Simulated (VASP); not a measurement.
Here is the system:

```xyz
2
Lattice="0.0000 2.2559 2.2559 2.2559 0.0000 2.2559 2.2559 2.2559 0.0000" Properties=species:S:1:pos:R:3 pbc="T T T"
Hf     0.0154     0.0369     0.0191
N      2.2404     2.2190     2.2368
```

Calculation: PBE GGA, VASP's PBE PAW potentials (set 64) (plane waves; VASP). Run with 400 eV cut-off, 10×10×10 Γ-centred mesh, Gaussian smearing of 0.050 eV, potentials Hf_pv N.

At this cut-off the stress carries a Pulay error, which pulls relaxed volumes low.

Estimate the energy per atom (σ→0), pressure, largest force.

```yaml
energy per atom (σ→0): -10.850 eV/atom
pressure: 21.5 kbar
largest_force: 1.042 eV/Å
```

Only differences to runs with the same potentials and settings are physical.

The structure comes from a computed database's HfN entry; how it stands against other phases isn't given here. The cell was not relaxed at this level, atoms are displaced from their ideal sites. The electron count is odd and the run is not spin-polarised, which forces a metal.
